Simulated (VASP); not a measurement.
Consider the following.

```xyz
6
Lattice="5.3050 0.0000 0.0000 -2.6525 4.5943 0.0000 0.0000 0.0000 4.1593" Properties=species:S:1:pos:R:3 pbc="T T T"
Mo     0.0000     4.5943     0.0000
Mo     1.3263     2.2971     0.0000
Mo    -1.3263     2.2971     0.0000
Si    -2.6525     4.5943     0.0000
Si     0.0000     3.0629     2.0796
Si     2.6525     1.5314     2.0796
```

Calculation: PBEsol GGA, VASP's PBE PAW potentials (set 64) (plane waves; VASP 6.6.1). Settings: 400 eV cut-off, 8×8×8 Γ-centred mesh, tetrahedra with Blöchl corrections, potentials Mo_sv Si.

Problem. Tabulate the total density of states (states/eV per cell) against energy (eV; zero at the valence-band maximum or, without a gap, the Fermi level).

Solution. 
(E (eV), DOS (states/eV)): (-9.96, 0.60); (-9.76, 0.72); (-9.55, 0.89); (-9.25, 1.27); (-9.04, 1.19); (-8.84, 1.10); (-8.63, 1.21); (-8.33, 2.61); (-8.12, 5.69); (-7.92, 3.69); (-7.71, 3.07); (-7.51, 2.96); (-7.20, 0.48); (-7.00, 0.31); (-6.79, 0.19); (-6.59, 0.12); (-6.28, 0.16); (-6.08, 0.27); (-5.88, 0.36); (-5.67, 0.49); (-5.47, 0.96); (-5.16, 2.45); (-4.96, 3.41); (-4.75, 6.88); (-4.55, 3.58); (-4.24, 4.16); (-4.04, 4.45); (-3.83, 4.54); (-3.63, 3.62); (-3.42, 5.22); (-3.12, 4.16); (-2.91, 6.69); (-2.71, 6.67); (-2.50, 4.80); (-2.30, 6.69); (-1.99, 6.35); (-1.79, 4.41); (-1.58, 4.85); (-1.38, 5.97); (-1.07, 4.00); (-0.87, 0.89); (-0.66, 0.97); (-0.46, 2.61); (-0.25, 3.54); (0.05, 3.69); (0.26, 3.55); (0.46, 3.61); (0.67, 4.35); (0.97, 3.61); (1.18, 5.64); (1.38, 7.03); (1.59, 6.03)The run held 32 bands for 54 electrons, so few empty states were computed: the table stops where missing bands would lower the density, and its highest points may already be somewhat low.
Within 2 eV below the Fermi level the largest weight inside VASP's projection spheres is Mo d.

The structure was generated: SiMo was put into the CoSn type (P6/mmm), which need not be its known phase. It was relaxed first, which changed the volume by -12 %.
